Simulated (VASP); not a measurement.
Computed with PBE GGA, VASP's PBE PAW potentials (set 64) (plane waves; VASP).

The input files of a VASP run:

**POSCAR**
```
C35Si36
1.0
  4.6409808259  -8.0384148410   0.0000000000
  4.6409808259   8.0384148410   0.0000000000
  0.0000000000   0.0000000000  10.1276834097
Si C
36 35
Direct
  0.0000000000   0.0000000000   0.0000000000
  0.0000000000   0.0000000000   0.5000000000
  0.2222220000   0.1111110000   0.7501800000
  0.1111110000   0.2222220000   0.2501800000
  0.0000000000   0.3333330000   0.0000000000
  0.0000000000   0.3333330000   0.5000000000
  0.2222220000   0.4444440000   0.7501800000
  0.1111110000   0.5555560000   0.2501800000
  0.0000000000   0.6666670000   0.0000000000
  0.0000000000   0.6666670000   0.5000000000
  0.2222220000   0.7777780000   0.7501800000
  0.1111110000   0.8888890000   0.2501800000
  0.3333330000   0.0000000000   0.0000000000
  0.3333330000   0.0000000000   0.5000000000
  0.5555560000   0.1111110000   0.7501800000
  0.4444440000   0.2222220000   0.2501800000
  0.3333330000   0.3333330000   0.0000000000
  0.3300310000   0.3332480000   0.4969770000
  0.5564400000   0.4404130000   0.7549570000
  0.4444440000   0.5555560000   0.2501800000
  0.3333330000   0.6666670000   0.0000000000
  0.3333330000   0.6666670000   0.5000000000
  0.5555560000   0.7777780000   0.7501800000
  0.4444440000   0.8888890000   0.2501800000
  0.6666670000   0.0000000000   0.0000000000
  0.6666670000   0.0000000000   0.5000000000
  0.8888890000   0.1111110000   0.7501800000
  0.7777780000   0.2222220000   0.2501800000
  0.6666670000   0.3333330000   0.0000000000
  0.6635520000   0.3261800000   0.5007350000
  0.8888890000   0.4444440000   0.7501800000
  0.7777780000   0.5555560000   0.2501800000
  0.6666670000   0.6666670000   0.0000000000
  0.6618640000   0.6617280000   0.5027270000
  0.8888890000   0.7777780000   0.7501800000
  0.7777780000   0.8888890000   0.2501800000
  0.0000000000   0.0000000000   0.8121600000
  0.0000000000   0.0000000000   0.3121600000
  0.2185570000   0.1135390000   0.5656620000
  0.1111110000   0.2222220000   0.0632900000
  0.0000000000   0.3333330000   0.8121600000
  0.0000000000   0.3333330000   0.3121600000
  0.2160780000   0.4405860000   0.5642800000
  0.1111110000   0.5555560000   0.0632900000
  0.0000000000   0.6666670000   0.8121600000
  0.0000000000   0.6666670000   0.3121600000
  0.2222220000   0.7777780000   0.5632900000
  0.1111110000   0.8888890000   0.0632900000
  0.3333330000   0.0000000000   0.8121600000
  0.3333330000   0.0000000000   0.3121600000
  0.5524790000   0.1052940000   0.5598400000
  0.4444440000   0.2222220000   0.0632900000
  0.3282700000   0.3277070000   0.8157270000
  0.3381960000   0.3328560000   0.3101390000
  0.4444440000   0.5555560000   0.0632900000
  0.3333330000   0.6666670000   0.8121600000
  0.3333330000   0.6666670000   0.3121600000
  0.5596090000   0.7761190000   0.5594110000
  0.4444440000   0.8888890000   0.0632900000
  0.6666670000   0.0000000000   0.8121600000
  0.6666670000   0.0000000000   0.3121600000
  0.8888890000   0.1111110000   0.5632900000
  0.7777780000   0.2222220000   0.0632900000
  0.6678280000   0.3297450000   0.8095640000
  0.6648630000   0.3314210000   0.3160910000
  0.8938110000   0.4461390000   0.5644810000
  0.7777780000   0.5555560000   0.0632900000
  0.6624090000   0.6662080000   0.8157370000
  0.6608320000   0.6652390000   0.3090590000
  0.8833370000   0.7735420000   0.5670110000
  0.7777780000   0.8888890000   0.0632900000
```

File KPOINTS:
```
Automatic mesh
0
Gamma
1 1 1
0 0 0
```

**INCAR**
```
# general
SYSTEM = C35Si36
PREC   = Normal
ENCUT  = 400   # plane-wave cut-off (eV)
LREAL  = Auto
LASPH  = .True.   # aspherical one-centre terms
ISYM   = 0
NELECT = 286.0

# electronic loop
EDIFF  = 1E-5   # SCF stop (eV)
NELM   = 100   # most electronic steps
NELMIN = 4
ALGO   = Fast

# smearing
ISMEAR = 0   # Gaussian
SIGMA  = 0.05

# functional
GGA    = PE

# ions
IBRION = 2   # conjugate gradients
NSW    = 60   # most ionic steps
ISIF   = 2   # forces and stress, cell fixed
EDIFFG = -0.03   # ionic stop

# output
LWAVE  = .True.
LCHARG = .False.
```

POTCAR, in this order: Si C (PBE.64 set). Program: vasp_gam.

The resulting files:

**OSZICAR**
```
...
RMM:   3    -0.500837893591E+03    0.27352E-03   -0.18683E-02   368   0.269E-01    0.139E-01
RMM:   4    -0.500838038291E+03   -0.14470E-03   -0.35762E-03   376   0.114E-01    0.633E-02
RMM:   5    -0.500838092253E+03   -0.53963E-04   -0.57765E-04   384   0.474E-02    0.238E-02
RMM:   6    -0.500838097433E+03   -0.51792E-05   -0.97249E-05   356   0.210E-02
  18 F= -.50083810E+03 E0= -.50083810E+03  d E =-.357128E-01
       N       E                     dE             d eps       ncg     rms          rms(c)
DAV:   1    -0.500838863633E+03   -0.77138E-03   -0.40346E-01   400   0.155E+00    0.171E-01
RMM:   2    -0.500839039580E+03   -0.17595E-03   -0.70422E-03   360   0.193E-01    0.817E-02
RMM:   3    -0.500839022354E+03    0.17225E-04   -0.16155E-03   368   0.792E-02    0.402E-02
RMM:   4    -0.500839036391E+03   -0.14037E-04   -0.30993E-04   377   0.335E-02    0.185E-02
RMM:   5    -0.500839041000E+03   -0.46088E-05   -0.48119E-05   267   0.139E-02
  19 F= -.50083904E+03 E0= -.50083904E+03  d E =-.366564E-01
       N       E                     dE             d eps       ncg     rms          rms(c)
DAV:   1    -0.500856282221E+03   -0.17246E-01   -0.15494E+00   360   0.301E+00    0.351E-01
RMM:   2    -0.500856907162E+03   -0.62494E-03   -0.29642E-02   360   0.391E-01    0.165E-01
RMM:   3    -0.500856921747E+03   -0.14584E-04   -0.68323E-03   371   0.160E-01    0.851E-02
RMM:   4    -0.500856960699E+03   -0.38952E-04   -0.11691E-03   377   0.662E-02    0.374E-02
RMM:   5    -0.500856978807E+03   -0.18108E-04   -0.19184E-04   379   0.278E-02    0.153E-02
RMM:   6    -0.500856980318E+03   -0.15111E-05   -0.43043E-05   275   0.133E-02
  20 F= -.50085698E+03 E0= -.50085698E+03  d E =-.179393E-01
       N       E                     dE             d eps       ncg     rms          rms(c)
DAV:   1    -0.500862985994E+03   -0.60072E-02   -0.15342E+00   360   0.299E+00    0.344E-01
RMM:   2    -0.500863754922E+03   -0.76893E-03   -0.29035E-02   360   0.388E-01    0.162E-01
RMM:   3    -0.500863772048E+03   -0.17126E-04   -0.66033E-03   370   0.159E-01    0.831E-02
RMM:   4    -0.500863820512E+03   -0.48465E-04   -0.12141E-03   376   0.660E-02    0.367E-02
RMM:   5    -0.500863839086E+03   -0.18574E-04   -0.19676E-04   380   0.277E-02    0.148E-02
RMM:   6    -0.500863840589E+03   -0.15030E-05   -0.39801E-05   263   0.129E-02
  21 F= -.50086384E+03 E0= -.50086384E+03  d E =-.247996E-01
       N       E                     dE             d eps       ncg     rms          rms(c)
DAV:   1    -0.500876060131E+03   -0.12221E-01   -0.81299E-01   392   0.226E+00    0.237E-01
RMM:   2    -0.500876457904E+03   -0.39777E-03   -0.13804E-02   360   0.274E-01    0.108E-01
RMM:   3    -0.500876389469E+03    0.68435E-04   -0.29256E-03   368   0.110E-01    0.544E-02
RMM:   4    -0.500876400939E+03   -0.11469E-04   -0.61188E-04   375   0.474E-02    0.226E-02
RMM:   5    -0.500876408528E+03   -0.75899E-05   -0.90306E-05   353   0.193E-02
  22 F= -.50087641E+03 E0= -.50087641E+03  d E =-.125679E-01
       N       E                     dE             d eps       ncg     rms          rms(c)
DAV:   1    -0.500880417346E+03   -0.40164E-02   -0.72192E-01   360   0.213E+00    0.224E-01
RMM:   2    -0.500880782855E+03   -0.36551E-03   -0.12418E-02   360   0.260E-01    0.102E-01
RMM:   3    -0.500880727285E+03    0.55570E-04   -0.26386E-03   368   0.105E-01    0.515E-02
RMM:   4    -0.500880738390E+03   -0.11104E-04   -0.55366E-04   375   0.451E-02    0.214E-02
RMM:   5    -0.500880745295E+03   -0.69059E-05   -0.81683E-05   338   0.185E-02
  23 F= -.50088075E+03 E0= -.50088075E+03  d E =-.169047E-01
       N       E                     dE             d eps       ncg     rms          rms(c)
DAV:   1    -0.500888594684E+03   -0.78563E-02   -0.97985E-01   360   0.250E+00    0.237E-01
RMM:   2    -0.500888781426E+03   -0.18674E-03   -0.14282E-02   360   0.277E-01    0.114E-01
RMM:   3    -0.500888710184E+03    0.71242E-04   -0.37127E-03   368   0.117E-01    0.580E-02
RMM:   4    -0.500888746490E+03   -0.36306E-04   -0.75103E-04   382   0.503E-02    0.271E-02
RMM:   5    -0.500888754403E+03   -0.79128E-05   -0.10331E-04   367   0.209E-02    0.872E-03
RMM:   6    -0.500888755677E+03   -0.12738E-05   -0.17492E-05   223   0.922E-03
  24 F= -.50088876E+03 E0= -.50088876E+03  d E =-.801038E-02
       N       E                     dE             d eps       ncg     rms          rms(c)
DAV:   1    -0.500889348273E+03   -0.59387E-03   -0.11212E-01   400   0.847E-01    0.804E-02
RMM:   2    -0.500889371937E+03   -0.23663E-04   -0.16519E-03   360   0.942E-02    0.385E-02
RMM:   3    -0.500889364651E+03    0.72860E-05   -0.43114E-04   368   0.397E-02    0.197E-02
RMM:   4    -0.500889369136E+03   -0.44851E-05   -0.87149E-05   348   0.171E-02
  25 F= -.50088937E+03 E0= -.50088937E+03  d E =-.862384E-02
       N       E                     dE             d eps       ncg     rms          rms(c)
DAV:   1    -0.500893751577E+03   -0.43869E-02   -0.62362E-01   360   0.199E+00    0.185E-01
RMM:   2    -0.500893968638E+03   -0.21706E-03   -0.85343E-03   360   0.215E-01    0.909E-02
RMM:   3    -0.500893957852E+03    0.10786E-04   -0.22569E-03   371   0.900E-02    0.467E-02
RMM:   4    -0.500893978745E+03   -0.20893E-04   -0.42087E-04   384   0.385E-02    0.204E-02
RMM:   5    -0.500893983530E+03   -0.47848E-05   -0.55146E-05   291   0.154E-02
  26 F= -.50089398E+03 E0= -.50089398E+03  d E =-.461439E-02
       N       E                     dE             d eps       ncg     rms          rms(c)
DAV:   1    -0.500894631944E+03   -0.65320E-03   -0.20390E-01   400   0.114E+00    0.106E-01
RMM:   2    -0.500894708453E+03   -0.76509E-04   -0.28407E-03   360   0.124E-01    0.519E-02
RMM:   3    -0.500894708072E+03    0.38041E-06   -0.75794E-04   372   0.520E-02    0.269E-02
RMM:   4    -0.500894714695E+03   -0.66224E-05   -0.13544E-04   379   0.222E-02    0.117E-02
RMM:   5    -0.500894716242E+03   -0.15471E-05   -0.17633E-05   225   0.903E-03
  27 F= -.50089472E+03 E0= -.50089472E+03  d E =-.534711E-02
       N       E                     dE             d eps       ncg     rms          rms(c)
DAV:   1    -0.500896739465E+03   -0.20248E-02   -0.38103E-01   360   0.156E+00    0.153E-01
RMM:   2    -0.500896924226E+03   -0.18476E-03   -0.60254E-03   360   0.182E-01    0.756E-02
RMM:   3    -0.500896921489E+03    0.27368E-05   -0.15037E-03   371   0.756E-02    0.387E-02
RMM:   4    -0.500896936065E+03   -0.14575E-04   -0.28790E-04   383   0.323E-02    0.167E-02
RMM:   5    -0.500896939456E+03   -0.33912E-05   -0.38531E-05   251   0.131E-02
  28 F= -.50089694E+03 E0= -.50089694E+03  d E =-.222321E-02
       N       E                     dE             d eps       ncg     rms          rms(c)
DAV:   1    -0.500896974404E+03   -0.38339E-04   -0.59421E-03   416   0.194E-01    0.194E-02
RMM:   2    -0.500896978517E+03   -0.41128E-05   -0.10568E-04   360   0.241E-02    0.972E-03
RMM:   3    -0.500896978905E+03   -0.38860E-06   -0.26342E-05   230   0.101E-02    0.523E-03
RMM:   4    -0.500896979139E+03   -0.23395E-06   -0.43634E-06   210   0.411E-03
  29 F= -.50089698E+03 E0= -.50089698E+03  d E =-.226290E-02
       N       E                     dE             d eps       ncg     rms          rms(c)
DAV:   1    -0.500898099405E+03   -0.11205E-02   -0.21438E-01   360   0.117E+00    0.113E-01
RMM:   2    -0.500898177793E+03   -0.78388E-04   -0.31744E-03   360   0.131E-01    0.534E-02
RMM:   3    -0.500898164999E+03    0.12795E-04   -0.79549E-04   371   0.542E-02    0.264E-02
RMM:   4    -0.500898171097E+03   -0.60986E-05   -0.14744E-04   379   0.231E-02    0.120E-02
RMM:   5    -0.500898172671E+03   -0.15736E-05   -0.19376E-05   230   0.935E-03
  30 F= -.50089817E+03 E0= -.50089817E+03  d E =-.119353E-02
```

OUTCAR:
```
------------------------ aborting loop because EDIFF is reached ----------------------------------------
  FORCE on cell =-STRESS in cart. coord.  units (eV):
  Direction    XX          YY          ZZ          XY          YZ          ZX
  --------------------------------------------------------------------------------------
  Total       14.4001530     23.6904549     16.8452205     -9.0652288      3.3256033      5.4814866
  in kB       30.5321499     50.2300580     35.7163425    -19.2206934      7.0511625     11.6222079
  external PRESSURE =      38.8261835 kB  Pullay stress =       0.0000000 kB
  volume of cell :      755.65
      direct lattice vectors                 reciprocal lattice vectors
     4.640980826 -8.038414841  0.000000000     0.107735847 -0.062201318  0.000000000
     4.640980826  8.038414841  0.000000000     0.107735847  0.062201318  0.000000000
     0.000000000  0.000000000 10.127683410     0.000000000  0.000000000  0.098739263
  FREE ENERGIE OF THE ION-ELECTRON SYSTEM (eV)
  ---------------------------------------------------
  free  energy   TOTEN  =      -500.8981726706 eV

  energy  without entropy=     -500.8981726706  energy(sigma->0) =     -500.89817267

 reached required accuracy - stopping structural energy minimisation
```
(Selected blocks of OUTCAR.)

File CONTCAR:
```
C35Si36
   1.00000000000000
     4.6409808258999998   -8.0384148409999998    0.0000000000000000
     4.6409808258999998    8.0384148409999998    0.0000000000000000
     0.0000000000000000    0.0000000000000000   10.1276834096999995
  Si              C
    36    35
Direct
     0.9987714653214067    0.9994633145883833    0.0006231587034810
     0.9990809273083195    0.9974534665902214    0.5022269026884748
     0.2246281760318889    0.1160917700209231    0.7496001037150060
     0.1063146111461796    0.2166637733792321    0.2491938606380035
     0.9985851994928867    0.3311446576193385    0.0000082089426154
     0.9978800515748774    0.3313234631161149    0.5016459116032174
     0.2210593193946144    0.4443550035164665    0.7502052687360932
     0.1098550267262161    0.5530101064232293    0.2520743786479558
     0.9999762802627306    0.6659571533929802    0.0005498347433236
     0.0017339464416820    0.6693770228020678    0.5026414675662711
     0.2229247376305638    0.7798012693440922    0.7500635076973555
     0.1103348978795181    0.8870979314901037    0.2518765289507929
     0.3335211688819414    0.0004872635547491    0.9999859517895363
     0.3373762672800846    0.0075937809044787    0.5007119537323329
     0.5572895091289862    0.1156609206889711    0.7496314044474891
     0.4436823008192113    0.2211578827653142    0.2493714754901177
     0.3328039798331884    0.3340108479263361    0.0003342889533842
     0.3443756204426636    0.3578006501141522    0.4926582124079547
     0.5584887625345950    0.4522424315663902    0.7497617254072250
     0.4432305792043849    0.5522879012177991    0.2514795909928487
     0.3325176532658529    0.6659117684793353    0.0005605709848319
     0.3340625272106559    0.6678849930351974    0.5024191195031791
     0.5552892484727374    0.7769720139001339    0.7501607586910124
     0.4437151142598212    0.8867602658746885    0.2518996524917533
     0.6671792265097597    0.9990684182906393    0.0004608277662781
     0.6651928171517967    0.9961970267845813    0.5022186567616643
     0.8880745067893423    0.1102899482083706    0.7513144644138224
     0.7767994654825842    0.2166332654255330    0.2491362071445697
     0.6670895973303181    0.3337832648334498    0.0002425047526094
     0.6780988664288431    0.3568649532783815    0.4925542760736959
     0.8886087957201788    0.4447457327343938    0.7502716697231734
     0.7762767848989178    0.5526465475246637    0.2512446456265340
     0.6668202845511423    0.6669885139118693    0.0026353684970865
     0.6286996294405128    0.5968286752924218    0.5027193363817928
     0.8888008302588446    0.7779344935208299    0.7499307007911673
     0.7743790199978211    0.8814892876038732    0.2547612374897054
     0.0008929348972269    0.0009634576320310    0.8130913911179695
     0.9976738593068168    0.9957756716247325    0.3141174457124398
     0.2310103473108029    0.1243256134765739    0.5605176172152010
     0.1088545404917264    0.2206005119874646    0.0610577146277647
     0.9989823352418652    0.3327649469543353    0.8128940580338223
     0.9980307946579986    0.3299280478264863    0.3132845651809070
     0.2152454559501626    0.4448631914594455    0.5626913554815747
     0.1100873121011977    0.5536429094587515    0.0626747714164428
     0.0009253883293207    0.6669082553138572    0.8138202394683119
     0.9996588020527689    0.6649248633651876    0.3136293022466053
     0.2259023830240294    0.7836974162205533    0.5607461334930696
     0.1112531488359543    0.8886804492498218    0.0620820615054673
     0.3340462531504270    0.0021936734488113    0.8125049426410461
     0.3335200070515589    0.9997442568696868    0.3124722628784457
     0.5600694300481848    0.1225473024928521    0.5606362525546339
     0.4442745266618903    0.2225222286226173    0.0604677717637657
     0.3324209710489276    0.3353334314042235    0.8150569291464437
     0.3265528391889907    0.3276832979446682    0.3061388370743969
     0.4436848262635059    0.5558556453714588    0.0616966992602825
     0.3319076088162668    0.6667710787624844    0.8136755035802306
     0.3321363224933064    0.6645440840341259    0.3136364283143038
     0.5522404273837043    0.7721308388820404    0.5647091159460469
     0.4441224838000858    0.8885994621809082    0.0620784965309431
     0.6656634302205848    0.0002638197508790    0.8127641415573689
     0.6650075230047389    0.9954668676867175    0.3142406615764467
     0.8876809796850375    0.1090691062646411    0.5624558382308784
     0.7775921851675641    0.2201295162833443    0.0608252213454039
     0.6680857849591595    0.3351878917502991    0.8147363314429272
     0.6677778631147011    0.3280871474535773    0.3059791669125720
     0.8945450229271784    0.4459492029054621    0.5625911733417610
     0.7787476480003984    0.5556814955966127    0.0615636464886640
     0.6692135372357397    0.6719536548411333    0.8189904535558121
     0.6626279360571036    0.6583321906022818    0.3122518232470095
     0.8916008933735001    0.7758739956567515    0.5654142536060601
     0.7781560030425030    0.8894356969054787    0.0649016605586354
```

At this cut-off the stress carries a Pulay error, which pulls relaxed volumes low. The cell is charged, with a uniform compensating background: its total energy has no correction for the charge's periodic images, and its pressure and stress depend on the arbitrary zero of the potential, so they aren't the defect's real stress. The supercell is sampled at Γ alone, which is coarse: total energies, pressure and levels can be off, energies of defects by several tenths of an eV.

The cell is a supercell with a defect, built from SiC (4h): vac_C, charge -2. The run is not spin-polarised, so no state with unpaired spins was tried.
